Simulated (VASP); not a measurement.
Calculation: PBEsol GGA, VASP's PBE PAW potentials (set 64) (plane waves; VASP).

VASP ran on this input.

KPOINTS:
```
Automatic mesh
0
Gamma
  11 11 11
```

### POSCAR
```
ZnSnP2
1
   -2.8310920000     2.8310920000     5.6768920000
    2.8310920000    -2.8310920000     5.6768920000
    2.8310920000     2.8310920000    -5.6768920000
Zn Sn P
2 2 4
Direct
  0.7500000000   0.2500000000   0.5000000000
  0.0000000000   0.0000000000   0.0000000000
  0.2500000000   0.7500000000   0.5000000000
  0.5000000000   0.5000000000   0.0000000000
  0.3750000000   0.3536200000   0.4786200000
  0.6463800000   0.1250000000   0.0213800000
  0.8750000000   0.8963800000   0.5213800000
  0.1036200000   0.6250000000   0.9786200000
```

INCAR:
```
SYSTEM = ZnSnP2
PREC = Accurate
ENCUT = 300
EDIFF = 1E-6
NELM = 100
ALGO = Normal
LREAL = .FALSE.
LASPH = .TRUE.
ISMEAR = -1
SIGMA = 0.05
GGA = PS
LMAXMIX = 4
LWAVE = .FALSE.
LCHARG = .FALSE.
ISIF = 2
NEDOS = 601
LORBIT = 11
```

POTCAR, in this order: Zn Sn_d P (PBE.64 set). Program: vasp_std.

What VASP printed:

OSZICAR:
```
       N       E                     dE             d eps       ncg     rms          rms(c)
DAV:   1     0.524228261877E+03    0.52423E+03   -0.24828E+04 10853   0.148E+03
DAV:   2     0.363026099762E+02   -0.48793E+03   -0.47786E+03 10964   0.402E+02
DAV:   3    -0.342018481616E+02   -0.70504E+02   -0.69252E+02 12289   0.152E+02
DAV:   4    -0.374857020160E+02   -0.32839E+01   -0.32685E+01 13100   0.346E+01
DAV:   5    -0.375616037513E+02   -0.75902E-01   -0.75828E-01 13838   0.541E+00    0.102E+01
DAV:   6    -0.361720505282E+02    0.13896E+01   -0.37926E+00 15211   0.343E+01    0.689E+00
DAV:   7    -0.361523301618E+02    0.19720E-01   -0.26841E+00 12970   0.804E+00    0.301E+00
DAV:   8    -0.361305813214E+02    0.21749E-01   -0.10366E-01 12691   0.198E+00    0.141E+00
DAV:   9    -0.361272793940E+02    0.33019E-02   -0.32650E-02 14632   0.109E+00    0.204E-01
DAV:  10    -0.361272436255E+02    0.35768E-04   -0.22689E-03 12953   0.449E-01    0.108E-01
DAV:  11    -0.361274012047E+02   -0.15758E-03   -0.51801E-04 13320   0.213E-01    0.470E-02
DAV:  12    -0.361274277517E+02   -0.26547E-04   -0.14548E-04 12590   0.146E-01    0.107E-02
DAV:  13    -0.361274309558E+02   -0.32042E-05   -0.20032E-05 11960   0.325E-02    0.608E-03
DAV:  14    -0.361274319269E+02   -0.97104E-06   -0.41885E-06 10286   0.111E-02
   1 F= -.36127432E+02 E0= -.36127430E+02  d E =-.338788E-05
```

### OUTCAR
```
------------------------ aborting loop because EDIFF is reached ----------------------------------------
  FORCE on cell =-STRESS in cart. coord.  units (eV):
  Direction    XX          YY          ZZ          XY          YZ          ZX
  --------------------------------------------------------------------------------------
  Total       -1.7058258     -1.7058258     -1.7633413      0.0000000     -0.0000000      0.0000000
  in kB      -15.0164290    -15.0164290    -15.5227398      0.0000000     -0.0000000      0.0000000
  external PRESSURE =     -15.1851993 kB  Pullay stress =       0.0000000 kB
  volume of cell :      182.00
      direct lattice vectors                 reciprocal lattice vectors
    -2.831092000  2.831092000  5.676892000     0.000000000  0.176610297  0.088076363
     2.831092000 -2.831092000  5.676892000     0.176610297  0.000000000  0.088076363
     2.831092000  2.831092000 -5.676892000     0.176610297  0.176610297  0.000000000
 POSITION                                       TOTAL-FORCE (eV/Angst)
 -----------------------------------------------------------------------------------
      0.00000      2.83109      2.83845        -0.000000     -0.000000      0.000000
      0.00000      0.00000      0.00000        -0.000000      0.000000     -0.000000
      2.83109      0.00000      2.83845        -0.000000      0.000000      0.000000
      0.00000      0.00000      5.67689        -0.000000      0.000000      0.000000
      1.29449      1.41555      1.41922        -0.106675      0.000000      0.000000
     -1.41555      1.53660      4.25767        -0.000000      0.106675     -0.000000
      1.53660      1.41555      7.09611         0.106675      0.000000     -0.000000
      4.24664      1.29449     -1.41922        -0.000000     -0.106675      0.000000
 -----------------------------------------------------------------------------------
    total drift:                               -0.000016     -0.000016     -0.000038
  FREE ENERGIE OF THE ION-ELECTRON SYSTEM (eV)
  ---------------------------------------------------
  free  energy   TOTEN  =       -36.1274319269 eV

  energy  without entropy=      -36.1274285390  energy(sigma->0) =      -36.12743023

 total charge

# of ion       s       p       d       tot
------------------------------------------
    1        0.575   0.531   9.740  10.846
    2        0.575   0.531   9.740  10.846
    3        1.113   1.196  10.042  12.351
    4        1.113   1.196  10.042  12.351
    5        1.038   1.458   0.000   2.495
    6        1.038   1.458   0.000   2.495
    7        1.038   1.458   0.000   2.495
    8        1.038   1.458   0.000   2.495
--------------------------------------------------
tot          7.528   9.284  39.565  56.377
```
(Selected blocks of OUTCAR.)

At this cut-off the stress carries a Pulay error, which pulls relaxed volumes low.

The structure comes from a computed database's ZnSnP2 entry; how it stands against other phases isn't given here. The cell was not relaxed at this level. The run is one of a series of settings (NEDOS = 601, KPOINTS 11×11×11 Γ-centred mesh against the base run), some of them coarse on purpose.
